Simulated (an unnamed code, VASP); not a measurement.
**AsC: VASP beside the unnamed code**

```
CELL_PARAMETERS angstrom
0.00000 2.39927 2.39927
2.39927 0.00000 2.39927
2.39927 2.39927 0.00000
ATOMIC_POSITIONS crystal
C 0.00000 0.00000 0.00000
As 0.50000 0.50000 0.50000
```

The cell was built by a generator and needn't be a form met in nature.

Alike in both runs: task relaxation of cell and atoms; functional r2SCAN; k mesh 6 × 6 × 6; no spin polarisation.

```csv
,VASP,unnamed code
version,VASP 6.6.1,unnamed code
potentials or method,"VASP PAW PBE potentials, release 64 (C, As)",PAW plane waves
plane-wave cutoff (eV),600,699
occupations,"fermi-dirac, width 0.1 eV",fermi-dirac
valence electrons in the cell,9,19
```

```csv
,VASP,unnamed code,unnamed code less VASP
"gap on the k mesh at the Fermi level, each at its own relaxed structure (eV)",none,none,-
relaxed volume (Å³/atom),10.99,11.00,+0.001
relaxed cell length with the largest relative difference (Å),3.145,3.145,+0.0001
energy change over the relaxation (meV/atom),-246,-244,+1.9
```

A gap of «none» marks a metal or a gap that the smearing closes. The two sets of potentials don't hold the same shells in valence.

Caveats: the k mesh is coarse (spacing up to 0.38 Å⁻¹), so the values aren't converged; the volume moved by over 15 %; the PAW data sets were made with another functional, which shifts forces and pressure a little (VASP).

Time and hardware:

|  | VASP | unnamed code |
| --- | --- | --- |
| wall time | not given | 15 s |
| run on | 1 core | 1 thread |
| processor | Intel Xeon 6975P-C (Granite Rapids) | Arm Neoverse V1 |
| launch command | `mpirun -np 1 vasp_std > vasp.out` | `dft run input.yaml --threads 1 --pin off --max-ram 2560MiB --backend cpu --events-out ev --progress --plain --runs-dir out` |

Each time is that of a single run on a host shared with other jobs, which can slow it. The unnamed code's time covers its whole relaxation, of 7 steps. The unnamed code was a development build. These times show the scale of the cost.
